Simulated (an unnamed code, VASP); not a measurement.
# Cross-check of SnSe between VASP and the unnamed code

Aim: how closely do two programs agree when they are given the same cell, functional and k mesh? The cell is generated by rule, not measured, and may not be a known phase. The cell is taken from a series of runs on this material, whose earlier steps may have relaxed, scaled, displaced or heated it; both programs get it as it stands.

Calculated with the unnamed code; plane waves, with VASP 6.6.1 beside it; LDA.

The structure was built from a prototype and need not be the compound's stable phase.

## Step 1: Starting point

Symmetry: P6_3mc, No. 186, hexagonal system. The conventional cell has a = 4.964 Å, b = 4.964 Å, c = 5.973 Å, α = 90.00°, β = 90.00°, γ = 120.00°. Nearest to Sn lie 5 Se at 2.87 to 3.09 Å. Nearest to Se lie 5 Sn at 2.87 to 3.09 Å. Farther neighbours and most contacts between anions are not listed.

Coordinates:

```
Sn Se
1.0
     4.96412    0.00000    0.00000
    -2.48206    4.29905    0.00000
     0.00000    0.00000    5.97286
Sn Se
2 2
Direct
  0.33333 0.66667 0.94627
  0.66667 0.33333 0.44627
  0.33333 0.66667 0.42873
  0.66667 0.33333 0.92873
```

## Step 2: VASP: relaxation of cell and atoms, LDA

The relaxed volume is the usual yardstick between codes: in a stiff, nearly cubic crystal its relative difference is about their pressure difference at one cell divided by the bulk modulus.

Lines of VASP's logs that name or quote its potential files are left out.

File INCAR:

```
SYSTEM = SnSe
PREC = Accurate
ENCUT = 500
EDIFF = 1E-07
NELM = 120
ISMEAR = 0
SIGMA = 0.02
LREAL = .FALSE.
ALGO = Normal
GGA = CA
NBANDS = 26
LORBIT = 11
LWAVE = .FALSE.
LCHARG = .FALSE.
ISIF = 3
IBRION = 2
NSW = 80
EDIFFG = -0.005
LASPH = .TRUE.
GGA_COMPAT = .FALSE.
NELMIN = 4
EFERMI = MIDGAP
KPAR = 2
```

File POSCAR:

```
SnSe
1.0
    4.9641160000      0.0000000000      0.0000000000
   -2.4820580000      4.2990510000      0.0000000000
    0.0000000000      0.0000000000      5.9728620000
Sn Se
2 2
Direct
    0.3333333333      0.6666666667      0.9462736624
    0.6666666667      0.3333333333      0.4462736624
    0.3333333333      0.6666666667      0.4287262957
    0.6666666667      0.3333333333      0.9287262957
```

File KPOINTS:

```
Automatic mesh
0
Gamma
9 9 6
0 0 0
```

The projector-augmented-wave data sets are Sn_d and Se (LDA family, release 64).

Command:

```bash
> mpirun -np 2 vasp_std
```

Numbers of over 12 decimals in the logs are rounded to 6 here.

Log:

```text
[banner, memory and clock lines left out]
running    2 mpi-ranks, on    1 nodes
 distrk:  each k-point on    1 cores,    2 groups
 distr:  one band on    1 cores,    1 groups

 POSCAR found type information on POSCAR SnSe
 POSCAR found :  2 types and       4 ions
 LDA part: xc-table for (Slater(with rela. corr.)+CA(PZ))
 , standard interpolation
 POSCAR, INCAR and KPOINTS ok, starting setup
 FFT: planning ... GRIDC
 FFT: planning ... GRID_SOFT
 FFT: planning ... GRID
 WAVECAR not read
 entering main loop
       N       E                     dE             d eps       ncg     rms          rms(c)
DAV:   1     0.351389387344E+03    0.35139E+03   -0.19020E+04  2510   0.181E+03
DAV:   2     0.308586375201E+02   -0.32053E+03   -0.31469E+03  2552   0.447E+02
DAV:   3    -0.165586951751E+02   -0.47417E+02   -0.46358E+02  3180   0.161E+02
DAV:   4    -0.187316184244E+02   -0.21729E+01   -0.21640E+01  2822   0.361E+01
DAV:   5    -0.187886123260E+02   -0.56994E-01   -0.56939E-01  3282   0.644E+00    0.516E+00
DAV:   6    -0.183432031639E+02    0.44541E+00   -0.11115E+00  3160   0.514E+00    0.319E+00
DAV:   7    -0.183225226057E+02    0.20681E-01   -0.23557E-01  3150   0.184E+00    0.136E+00
DAV:   8    -0.183168380748E+02    0.56845E-02   -0.27274E-02  3056   0.112E+00    0.180E-01
DAV:   9    -0.183161738837E+02    0.66419E-03   -0.45600E-03  2978   0.426E-01    0.619E-02
DAV:  10    -0.183162615029E+02   -0.87619E-04   -0.41804E-04  2864   0.103E-01    0.287E-02
DAV:  11    -0.183162788318E+02   -0.17329E-04   -0.52907E-05  3482   0.386E-02    0.822E-03
DAV:  12    -0.183162791684E+02   -0.33656E-06   -0.75626E-06  2898   0.201E-02    0.297E-03
DAV:  13    -0.183162793445E+02   -0.17614E-06   -0.80170E-07  2382   0.509E-03    0.133E-03
DAV:  14    -0.183162793777E+02   -0.33185E-07   -0.13871E-07  1868   0.446E-03
   1 F= -.18316279E+02 E0= -.18316279E+02  d E =-.183163E+02
[... from here on, the cycles between the ionic steps are left out ...]
   2 F= -.18317324E+02 E0= -.18317324E+02  d E =-.104462E-02
   3 F= -.18317324E+02 E0= -.18317324E+02  d E =-.104460E-02
   4 F= -.18317374E+02 E0= -.18317374E+02  d E =-.500382E-04
   8 F= -.18317844E+02 E0= -.18317844E+02  d E =-.223400E-04
   9 F= -.18317907E+02 E0= -.18317907E+02  d E =-.855957E-04
  10 F= -.18318017E+02 E0= -.18318017E+02  d E =-.195555E-03
  11 F= -.18318170E+02 E0= -.18318170E+02  d E =-.348456E-03
  12 F= -.18318195E+02 E0= -.18318195E+02  d E =-.373361E-03
  13 F= -.18318232E+02 E0= -.18318232E+02  d E =-.409853E-03
  14 F= -.18318244E+02 E0= -.18318244E+02  d E =-.128198E-04
  15 F= -.18318271E+02 E0= -.18318271E+02  d E =-.389049E-04
  16 F= -.18318272E+02 E0= -.18318272E+02  d E =-.408606E-04
  17 F= -.18318279E+02 E0= -.18318279E+02  d E =-.477669E-04
 curvature: -15.85 expect dE=-0.404E-03 dE for cont linesearch -0.128E-06
 trial: gam= 0.63249 g(F)=  0.411E-06 g(S)=  0.251E-04 ort = 0.212E-05 (trialstep = 0.697E+00)
 search vector abs. value=  0.252E-03
 bond charge predicted
       N       E                     dE             d eps       ncg     rms          rms(c)
DAV:   1    -0.183182753900E+02    0.39884E-05   -0.17760E-02  2698   0.833E-01    0.502E-02
DAV:   2    -0.183183072905E+02   -0.31900E-04   -0.79411E-04  2848   0.208E-01    0.219E-02
DAV:   3    -0.183182963438E+02    0.10947E-04   -0.63078E-05  3510   0.741E-02    0.989E-03
DAV:   4    -0.183182947080E+02    0.16359E-05   -0.45561E-06  3714   0.188E-02    0.386E-03
DAV:   5    -0.183182944661E+02    0.24183E-06   -0.32003E-07  2336   0.535E-03    0.675E-04
DAV:   6    -0.183182944713E+02   -0.51123E-08   -0.12603E-07  1510   0.343E-03
  18 F= -.18318294E+02 E0= -.18318294E+02  d E =-.150946E-04
 trial-energy change:   -0.000015  1 .order   -0.000015   -0.000019   -0.000011
 step:   1.2597(harm=  1.5996)  dis= 0.00214  next Energy=   -18.318299 (dE=-0.196E-04)
 reached required accuracy - stopping structural energy minimisation
```

From OUTCAR (step 2):

```text
ion  position               nearest neighbor table
   1  0.333  0.667  0.946-   4 2.87   4 2.87   4 2.87   3 2.88   3 3.09
   2  0.667  0.333  0.446-   3 2.87   3 2.87   3 2.87   4 2.88   4 3.09
   3  0.333  0.667  0.429-   2 2.87   2 2.87   2 2.87   1 2.88   1 3.09
   4  0.667  0.333  0.929-   1 2.87   1 2.87   1 2.87   2 2.88   2 3.09

  LATTYP: Found a hexagonal cell.
 ALAT       =     4.9641160000
 C/A-ratio  =     1.2032075802

 Subroutine GETGRP returns: Found 12 space group operations
 (whereof  6 operations were pure point group operations)

The static configuration has the point symmetry C_3v.
 The point group associated with its full space group is C_6v.

 Found     48 irreducible k-points:

   k-points           NKPTS =     48   k-points in BZ     NKDIM =     48   number of bands    NBANDS=     26

   dimension x,y,z NGX =    36 NGY =   36 NGZ =   48
   dimension x,y,z NGXF=    72 NGYF=   72 NGZF=   96

   ENCUT  =  500.0 eV  36.75 Ry    6.06 a.u.   9.05  9.05 10.89*2*pi/ulx,y,z

   NELECT =      40.0000    total number of electrons

 k-points in reciprocal lattice and weights: Automatic mesh
   0.00000000  0.00000000  0.00000000       0.002
   0.11111111  0.00000000  0.00000000       0.012
   0.22222222  0.00000000  0.00000000       0.012
   0.33333333  0.00000000  0.00000000       0.012
   0.44444444  0.00000000  0.00000000       0.012
   0.11111111  0.11111111  0.00000000       0.012
   0.22222222  0.11111111  0.00000000       0.025
   0.33333333  0.11111111  0.00000000       0.025
   0.44444444  0.11111111  0.00000000       0.012
[...]
0.33333333  0.22222222  0.50000000       0.025
   0.33333333  0.33333333  0.50000000       0.004

 average (electrostatic) potential at core
       1-102.7579       2-102.7579       3 -60.3797       4 -60.3797

 E-fermi :   4.7036

 k-point     1 :       0.0000    0.0000    0.0000
  band No.  band energies     occupation
    ...
     16       0.3365      2.00000
     17       0.3365      2.00000
     18       1.7656      2.00000
     19       1.7656      2.00000
     20       1.8139      2.00000
     21       5.1678      0.00000
     22       5.1678      0.00000
     23       6.9058      0.00000
     24       6.9058      0.00000
     25       8.5088      0.00000
    ...

 k-point     2 :       0.1111    0.0000    0.0000
  band No.  band energies     occupation
    ...
     16       0.2352      2.00000
     17       0.6724      2.00000
     18       1.7039      2.00000
     19       1.7254      2.00000
     20       2.0873      2.00000
     21       5.0480      0.00000
     22       5.3873      0.00000
     23       6.8667      0.00000
     24       7.1276      0.00000
     25       8.5815      0.00000
    ...

 k-point     3 :       0.2222    0.0000    0.0000
  band No.  band energies     occupation
    ...
     16       0.0124      2.00000
     17       1.2421      2.00000
     18       1.4058      2.00000
     19       1.6119      2.00000
     20       2.7040      2.00000
     21       5.0292      0.00000
     22       6.0022      0.00000
     23       6.8738      0.00000
     24       7.7088      0.00000
     25       8.3273      0.00000
    ...

  Total        0.0135249      0.0135249     -0.0198390      0.0000000      0.0000000      0.0000000
  in kB        0.1703076      0.1703076     -0.2498152      0.0000000      0.0000000      0.0000000
  external PRESSURE =       0.0302667 kB  Pullay stress =       0.0000000 kB

  energy-cutoff  :      500.00
  volume of cell :      127.24
      direct lattice vectors                 reciprocal lattice vectors
     4.974234612 -0.000000000 -0.000000000     0.201035954  0.116068150 -0.000000000
    -2.487117306  4.307813978  0.000000000     0.000000000  0.232136300 -0.000000000
     0.000000000  0.000000000  5.937844850     0.000000000 -0.000000000  0.168411271

 POSITION                                       TOTAL-FORCE (eV/Angst)
 -----------------------------------------------------------------------------------
     -0.00000      2.87188      5.58138        -0.000000     -0.000000     -0.001106
      2.48712      1.43594      2.61246         0.000000     -0.000000     -0.001106
     -0.00000      2.87188      2.58315        -0.000000      0.000000      0.001106
      2.48712      1.43594      5.55208         0.000000      0.000000      0.001106
 -----------------------------------------------------------------------------------
    total drift:                               -0.000000      0.000000     -0.000561

  FREE ENERGIE OF THE ION-ELECTRON SYSTEM (eV)
  ---------------------------------------------------
  free  energy   TOTEN  =       -18.3182944713 eV

  energy  without entropy=      -18.3182944713  energy(sigma->0) =      -18.31829447

 reached required accuracy - stopping structural energy minimisation

 total charge
# of ion       s       p       d       tot
------------------------------------------
    1        1.399   0.726   9.985  12.110
    2        1.399   0.726   9.985  12.110
    3        1.491   2.299   0.026   3.816
    4        1.491   2.299   0.026   3.816
--------------------------------------------------
tot          5.780   6.051  20.022  31.853

[... 3 further parts left out ...]
```

CONTCAR:

```
SnSe
   1.00000000000000
     4.9742346119083889   -0.0000000000000000   -0.0000000000000000
    -2.4871173059541944    4.3078139776114730    0.0000000000000000
     0.0000000000000000    0.0000000000000000    5.9378448497341676
  Sn              Se
     2     2
Direct
     0.3333333332999970    0.6666666667000030    0.9399679219839390
     0.6666666667000030    0.3333333332999970    0.4399679219839392
     0.3333333332999970    0.6666666667000030    0.4350320361160662
     0.6666666667000030    0.3333333332999970    0.9350320361160664
```

(Part 1 of 2 ends here.)

[Lines on the potential files, build, host, timing and source positions are cut from VASP's logs without a mark.]

[Logs are printed without paths, hosts, clocks, repeated set-up lines and the standing remarks that a program may print on its own settings, such as how far it seeks lower states.]

[Hosts, paths, dates, database ids (printed as entryN), source tags and the programs' standing remarks are cut or masked in the printed files.]

[VASP runs that did not converge can be left out without a line of their own.]
